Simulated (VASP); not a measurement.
VASP runs on Ca₃CdO₄ (space group Cmmm) share one base input (LDA (Ceperley-Alder, Perdew-Zunger), plane waves, VASP's LDA PAW potentials (set 64)) and change the settings named in each case.

**KPOINTS**
```
Automatic mesh
0
Gamma
4 4 7
0 0 0
```

INCAR:
```
ALGO = Normal
SIGMA = 0.01
ENCUT = 400
LCHARG = .FALSE.
LWAVE = .FALSE.
SYSTEM = Ca3CdO4
LMAXMIX = 4
ISMEAR = 0
ISIF = 2
PREC = Accurate
LASPH = .TRUE.   # aspherical one-centre terms
NELM = 100   # most electronic steps
LREAL = .FALSE.
EDIFF = 1E-6   # SCF stop (eV)
```

### POSCAR
```
Ca3CdO4
1
    3.3072640000    -4.6941350000     0.0000000000
    3.3072640000     4.6941350000     0.0000000000
    0.0000000000     0.0000000000     3.3319270000
Ca Cd O
3 1 4
Direct
  0.5000000000   0.5000000000   0.0000000000
  0.5000000000   0.0000000000   0.5000000000
  0.0000000000   0.5000000000   0.5000000000
  0.0000000000   0.0000000000   0.0000000000
  0.2526000000   0.7474000000   0.0000000000
  0.7474000000   0.2526000000   0.0000000000
  0.2527100000   0.2527100000   0.5000000000
  0.7472900000   0.7472900000   0.5000000000
```

POTCAR, in this order: Ca_sv Cd O (LDA.64 set). Program: vasp_std.

```tsv
change	E (eV/atom)	P (GPa)	gap on the mesh (eV)
base run	-6.5278	-3.67	2.83
GGA = PS, POTCAR Ca_sv Cd O (PBE.64 set)	-6.1083	0.91	2.83
GGA_COMPAT = .FALSE., LNONCOLLINEAR = .TRUE., LSORBIT = .TRUE., MAGMOM = 0.0 0.0 0.0 0.0 0.0 0.0 0.0 0.0 0.0 0.0 0.0 0.0 0.0 0.0 0.0 0.0 0.0 0.0 0.0 0.0 0.0 0.0 0.0 0.0, program vasp_ncl	-6.5324	-3.67	2.82
KPOINTS 3×3×4 Γ-centred mesh	-6.5269	-3.67	2.89
```
 Energies of different potentials or functionals have different zeros.

The structure comes from a computed database's Ca3CdO4 entry (Cmmm); how it stands against other phases isn't given here. The cell was not relaxed at this level. At the 400 eV cutoff the pressures include a Pulay stress that can be as large as the values themselves, so their signs don't show whether the cell is too large or too small.
